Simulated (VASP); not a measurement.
OSZICAR of a VASP run on Ca:

OSZICAR:
```
       N       E                     dE             d eps       ncg     rms          rms(c)
DAV:   1     0.179558552095E+03    0.17956E+03   -0.18227E+03    36   0.574E+02
DAV:   2     0.321652329128E+02   -0.14739E+03   -0.14726E+03    70   0.735E+01
DAV:   3     0.707669876682E+00   -0.31458E+02   -0.31455E+02    38   0.110E+02
DAV:   4     0.424650016455E-01   -0.66520E+00   -0.66511E+00    48   0.247E+01
DAV:   5    -0.243220595860E-02   -0.44897E-01   -0.44770E-01    71   0.449E+00    0.438E-02
DAV:   6    -0.281341096957E-02   -0.38121E-03   -0.33598E-03    63   0.275E-01    0.343E-02
DAV:   7    -0.286708182659E-02   -0.53671E-04   -0.21206E-04    54   0.651E-02    0.175E-02
DAV:   8    -0.288721774143E-02   -0.20136E-04   -0.39835E-05    71   0.226E-02    0.110E-02
DAV:   9    -0.289573887369E-02   -0.85211E-05   -0.19359E-05    72   0.174E-02    0.341E-03
DAV:  10    -0.289709068272E-02   -0.13518E-05   -0.82933E-07    72   0.410E-03    0.175E-03
DAV:  11    -0.290028055929E-02   -0.31899E-05   -0.52278E-07    72   0.312E-03    0.138E-03
DAV:  12    -0.290400752203E-02   -0.37270E-05   -0.72969E-07    72   0.254E-03    0.937E-04
DAV:  13    -0.290789589565E-02   -0.38884E-05   -0.69049E-07    72   0.230E-03    0.485E-04
DAV:  14    -0.291058467462E-02   -0.26888E-05   -0.31605E-07    72   0.135E-03    0.352E-04
DAV:  15    -0.291260104075E-02   -0.20164E-05   -0.13507E-07    70   0.765E-04    0.265E-04
DAV:  16    -0.291490344398E-02   -0.23024E-05   -0.28189E-07    69   0.108E-03    0.113E-04
DAV:  17    -0.291578674239E-02   -0.88330E-06   -0.61489E-08    67   0.530E-04
   1 F= -.29157867E-02 E0= -.29157867E-02  d E =-.329098E-20  mag=     0.0000
```

Q: Which electronic solver shows in the log?

A: It is blocked Davidson (ALGO = Normal, or the opening steps of other solvers). The INCAR had ALGO = Normal.

Q: How was spin treated?

A: Collinear spin (ISPIN = 2): the summary line carries one mag value, 0.00 μB in the cell.

Q: Can the final energy be trusted as converged?

A: Self-consistency was reached. It stopped with EDIFF = 1E-6, NELM = 100 (LDA (Ceperley-Alder, Perdew-Zunger), plane waves, VASP's LDA PAW potentials (set 64)). The state reached is the closed-shell singlet, as expected for a Ca atom.

The cell is a free atom in a box. The total moment is held at zero (NUPDOWN = 0), which fits the 4s² singlet ground state of Ca.
